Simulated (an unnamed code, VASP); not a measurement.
# ZrTeSe in two plane-wave programs, part 2 of 2

Wanted: the spread between two codes on one cell, functional and k mesh. The cell is taken from a series of runs on this material, whose earlier steps may have relaxed, scaled, displaced or heated it; both programs get it as it stands.

VASP 6.6.1 and the unnamed code.

So far: The starting structure; VASP: zone-centre phonons, PBE.

### 3. The unnamed code: zone-centre phonons, PBE

Level of this step: the unnamed code beside VASP: Kohn-Sham DFT, plane waves, PBE (unnamed code).

The unnamed code runs on its PAW soft_1 files.

The same cell, functional, mesh and smearing now go to the unnamed code, which takes its cutoff from its data sets.

Input file input.yaml:

```yaml
crystal:
  lattice:
    - [3.811203003, 0.0, 0.0]
    - [-1.9056015015, 3.3679577751, 0.0]
    - [0.0, 0.0, 30.0]
  atoms:
    - { symbol: Zr, position: [0.0003875083, 0.0007750167, 0.3367078085] }
    - { symbol: Se, position: [0.3312899606, 0.6625799212, 0.3867537389] }
    - { symbol: Te, position: [0.668322531, 0.3366450621, 0.2732051193] }
  periodic: [true, true, false]
kpoints:
  mp_grid: { grid: [12, 12, 1] }
hamiltonian:
  xc: pbe
  pseudopotentials: { kind: paw, paw: { folder: soft_1 } }
scf:
  occupations: { method: methfessel_paxton, width: 0.2 }
output:
  eigenvalues: true
phonons:
  method: dfpt
```

Run with:

```
$ dft run input.yaml --threads 4 --pin off --max-ram 16384MiB --backend cpu --events-out ev --progress --plain --runs-dir out
```

Numbers of over 12 decimals in the logs are rounded to 6 here.

Output:

```text
zone centre: on kpoints.mp_grid the ground state, and the responses unless they are solved on pairs of k-points, stand on 43 of the mesh's 144 k-points, reduced under 2 symmetry operations, with k and −k counted as one. Each operation leaves every solved displacement unchanged or reverses it
Engine: dft, aarch64-unknown-linux-gnu
Pseudopotentials: kind: paw
Pseudopotential: Zr, paw, valence charge 12, recommended cutoff 420 eV (normal), soft_1/Zr.paw
Pseudopotential: Se, paw, valence charge 16, recommended cutoff 420 eV (normal), soft_1/Se.paw
Pseudopotential: Te, paw, valence charge 16, recommended cutoff 420 eV (normal), soft_1/Te.paw
Functional definition: PBE
  parameter kappa = 0.804
  parameter beta = 0.066725
  exchange = pbe_x(kappa = kappa, mu = beta*pi^2/3)
  correlation = pbe_c(beta = beta)
Crystal: 3 atoms, lattice volume = 385.079 Å³
Basis set: ecut = 420 eV, 7553 PW (Γ), exchange–correlation on 54×54×432 points (8 copies of the dense FFT grid, shifted against one another)
Bands: 27, of which v1, the nominal top of the filled ones, is band 22 counted from 1 (21 counted from 0)
Symmetry: 2 space group operations
k-points: 43 of 144 (time reversal used)
Non-local potential: Zr, projectors of the file, l = 0: 3, l = 1: 2, l = 2: 2, l = 3: 1
Non-local potential: Se, projectors of the file, l = 0: 2, l = 1: 2, l = 2: 3, l = 3: 1
Non-local potential: Te, projectors of the file, l = 0: 2, l = 1: 2, l = 2: 2, l = 3: 1
PAW form: soft (Blöchl's): semilocal exchange-correlation on the pseudo side does not see the compensation charge
PAW one-centre angular grid: Zr, 590 points (default); XC on 64 Gauss nodes
PAW one-centre angular grid: Se, 590 points (default); XC on 64 Gauss nodes
PAW one-centre angular grid: Te, 590 points (default); XC on 64 Gauss nodes
Initial density: superposition of atomic densities (neutral atoms: chi_scale 0, normalization atom)
Initial wavefunctions: pseudopotential atomic-orbital guess
Functional: x = pbe(κ = 0.804, μ = 0.219515), c = pbe(β = 0.066725)
iter 1 solved again at ethr=3.04e-3 eV; its pass at ethr=3.10e-3 eV (dr2=1.34e0 eV) is discarded
SCF iter   1: F=—  HF=-16636.697669 eV  |F-HF|=—  |Δ(HF+E_count)|=         —  Δρ=1.44e-2  dr2=1.34e0  ethr=3.04e-3  ⟨swp⟩=1.1  Hψ=9423  notcnv=0
preconditioner: auto → LDOS  [metal: Δε(μ)=0.107 eV  Ē_g=7.647 eV  σ=0.200 eV  W_gap=0.40  n_scr=28 (ndim 8)  ℏωp=7.6 eV  f_vac=0.750  D(μ)=0.57/eV (n_scr^D=4)  β→1.0]
SCF iter   2: F=—  HF=-16636.868385 eV  |F-HF|=—  |Δ(HF+E_count)|=   1.71e-1  S|Δr|=    0.00e0  Δρ=1.17e-2  dr2=2.46e0  ethr=3.04e-3  ⟨swp⟩=6.5  Hψ=3462  notcnv=0  defer=1
SCF iter   3: F=—  HF=-16636.384718 eV  |F-HF|=—  |Δ(HF+E_count)|=   4.84e-1  S|Δr|=    0.00e0  Δρ=3.18e-3  dr2=3.25e-1  ethr=3.04e-3  ⟨swp⟩=4.1  Hψ=2969  notcnv=0  defer=5
SCF iter   4: F=—  HF=-16636.361559 eV  |F-HF|=—  |Δ(HF+E_count)|=   2.32e-2  S|Δr|=    0.00e0  Δρ=1.29e-3  dr2=9.09e-3  ethr=7.40e-4  ⟨swp⟩=2.5  Hψ=1728  notcnv=0  defer=5
SCF iter   5: F=—  HF=-16636.360363 eV  |F-HF|=—  |Δ(HF+E_count)|=   1.20e-3  S|Δr|=    0.00e0  Δρ=3.72e-4  dr2=6.09e-4  ethr=2.07e-5  ⟨swp⟩=3.7  Hψ=2603  notcnv=0  defer=5
SCF iter   6: F=—  HF=-16636.360408 eV  |F-HF|=—  |Δ(HF+E_count)|=   4.51e-5  S|Δr|=    0.00e0  Δρ=9.98e-5  dr2=5.85e-5  ethr=1.38e-6  ⟨swp⟩=3.6  Hψ=2391  notcnv=0  defer=5
SCF iter   7: F=—  HF=-16636.360420 eV  |F-HF|=—  |Δ(HF+E_count)|=   1.20e-5  S|Δr|=    0.00e0  Δρ=2.01e-5  dr2=1.89e-6  ethr=1.33e-7  ⟨swp⟩=3.4  Hψ=2065  notcnv=0  defer=5
SCF iter   8: F=—  HF=-16636.360499 eV  |F-HF|=—  |Δ(HF+E_count)|=   7.85e-5  S|Δr|=    0.00e0  Δρ=6.35e-6  dr2=1.07e-7  ethr=4.30e-9  ⟨swp⟩=3.4  Hψ=2196  notcnv=0  defer=5
SCF iter   9: F=—  HF=-16636.360499 eV  |F-HF|=—  |Δ(HF+E_count)|=   6.23e-7  S|Δr|=    0.00e0  Δρ=1.71e-6  dr2=1.74e-8  ethr=2.44e-10  ⟨swp⟩=3.5  Hψ=2504  notcnv=0  defer=5
SCF iter  10: F=—  HF=-16636.360499 eV  |F-HF|=—  |Δ(HF+E_count)|=   5.22e-8  S|Δr|=    0.00e0  Δρ=4.60e-7  dr2=1.19e-9  ethr=3.94e-11  ⟨swp⟩=3.6  Hψ=2602  notcnv=0  defer=5
SCF iter  11: F=—  HF=-16636.360499 eV  |F-HF|=—  |Δ(HF+E_count)|=   6.29e-9  S|Δr|=    0.00e0  Δρ=1.33e-7  dr2=8.17e-11  ethr=2.71e-12  ⟨swp⟩=3.1  Hψ=2449  notcnv=0  defer=5
SCF iter  12: F=-16636.360499 eV  HF=-16636.360499 eV  |F-HF|=5.09e-10  |Δ(HF+E_count)|=   1.42e-9  S|Δr|=    0.00e0  Δρ=3.58e-8  dr2=8.13e-12  ethr=1.00e-12  ⟨swp⟩=17.1  Hψ=8990  notcnv=0
SCF 1 converged in 12 iterations: F = -16636.360499 eV  dr2 = 8.13e-12
  greatest PAW one-centre occupation: 1.000 electrons in one spin orbital (limit 2), on the Se atom at site 1 (counted from 0), in its partial waves of l = 2
DFPT response loops at Γ: preconditioner auto → none (partly filled bands, converged f_vac=0.757); β = 0.50; Broyden in place of MSR1
SCF converged after 12 iterations
Stability not checked: this state was not tested for a lower state beside it, because cold or Methfessel-Paxton smearing, or corrected tetrahedra, fill the levels in a way that the test cannot read (fill_not_monotonic; see scf.lower_state_search)
Free energy (F): -16636.360499 eV
Harris-Foulkes:  -16636.360499 eV  (|F-HF|=5.09e-10)
Internal energy: -16636.359399 eV  (E = F + TS)
E sigma→0 (E₀):  -16636.360224 eV
Entropy (-TS):   -0.001101 eV (-0.367 meV/atom)
Fermi energy:    -4.896113 eV
--- Per-component energies (eV) ---
  E_band       = -1397.425997
  E_kinetic    = 598.113127
  E_local      = -83205.184267  (includes V_loc(G=0)·N_el)
  E_nonlocal   = -214.546209
  E_hartree    = 41239.569340
  E_xc         = -362.302431
  E_vxc        = -375.069467  (∫ρ·V_xc dr)
  E_paw        = -9765.868764  (= ΣΔE_a)
  E_vpaw       = -679.877689  (= ΣTr[D̂ρ^β])
  E_aug_tail   = -0.000315  (compensation charges beyond the density's cutoff)
  E_ewald      = 35073.860121
  E_smearing   = -0.001101  (= −TS)
  E_closure    = 0.000000  (closes the sum)
  Σ components = -16636.360499   (vs F -16636.360499, Δ=0.00e0)
--- Band table (eV; the first three rows and the last of 43) ---
  k-point 0: bands = [... 18 lower, -7.5424, -6.5716, -4.6607, -4.5241, -4.2600, -4.1259, -3.7777, -1.0930, ... 1 higher]
  k-point 1: bands = [... 18 lower, -7.5204, -6.3998, -5.3901, -4.8911, -4.1562, -3.7452, -3.5283, -1.4660, ... 1 higher]
  k-point 2: bands = [... 18 lower, -7.4738, -6.5682, -6.0920, -5.3088, -4.3065, -3.3070, -3.2289, -1.8882, ... 1 higher]
  k-point 42: bands = [... 18 lower, -7.9872, -7.5579, -7.2877, -6.6976, -3.8135, -3.3462, -2.4703, -1.7784, ... 1 higher]
--- Phonons (Γ-DFPT): 9 representative perturbations + reference, on 43 of 144 k-points (Σ response iterations 43) ---
  k mesh reduced under 2 symmetry operations, with k and −k counted as one. Each operation leaves every solved displacement unchanged or reverses it
  ASR residual: 1.249e-4 → 0.000e0 eV/Å²; symmetrization residual: 2.150e-5 eV/Å²
  ASR residual per site (eV/Å²): 1.25e-4 3.65e-5 4.96e-5
  Γ frequencies (cm⁻¹): 0.00 0.00 0.00 91.27 93.82 142.66 145.45 153.96 241.59
  non-analytic LO–TO correction: not included (Born effective charges unavailable; polar crystals: no LO–TO splitting at Γ)
```

The job ended after 2.3 min (4 threads of Arm Neoverse V2, shared host; peak memory 1.9 GiB).

### 4. Comparison

Known differences besides the potentials themselves: the unnamed code cuts the interaction across the vacuum, VASP repeats the sheet with a dipole correction; the data sets differ in valence electrons: 44 a cell in the unnamed code, 24 in VASP; the data sets hold 44 valence electrons in the unnamed code (PAW soft_1 files) and 24 in VASP; the cutoff is 420 eV in the unnamed code and 500 eV in VASP. Total energies have different zeros and are not compared.

The two programs side by side:

```tsv
quantity	unnamed code	VASP	difference
optical mode 1 (cm⁻¹)	91.3	91.6	-0.38 %
optical mode 2 (cm⁻¹)	93.8	94.2	-0.38 %
optical mode 3 (cm⁻¹)	142.7	143.6	-0.65 %
optical mode 4 (cm⁻¹)	145.4	146.5	-0.70 %
optical mode 5 (cm⁻¹)	154.0	154.1	-0.11 %
optical mode 6 (cm⁻¹)	241.6	241.7	-0.03 %
```

Modes are paired by rising frequency and degeneracy, not by their patterns, so a pair may still set unlike modes beside each other.

### 5. Outcome

```json
{"r.m.s. difference of the optical zone-centre modes, each program's sorted by frequency (zone-centre phonons, PBE)": "0.61 cm⁻¹", "difference in optical mode 4 (zone-centre phonons, PBE)": "-0.7 %"}
```

**Reading.** The r.m.s. difference of the optical zone-centre modes, each program's sorted by frequency is 0.61 cm⁻¹ (zone-centre phonons, PBE). Among the rows given in per cent, the largest difference of the zone-centre phonons, PBE pair is in optical mode 4, -0.7 %. How closely two codes agree says nothing of how well the functional describes the real material.

[Lines on the potential files, build, host, timing and source positions are cut from VASP's logs without a mark.]

[Logs are printed without paths, hosts, clocks, repeated set-up lines and the standing remarks that a program may print on its own settings, such as how far it seeks lower states.]

[Hosts, paths, dates, database ids (printed as entryN), source tags and the programs' standing remarks are cut or masked in the printed files.]
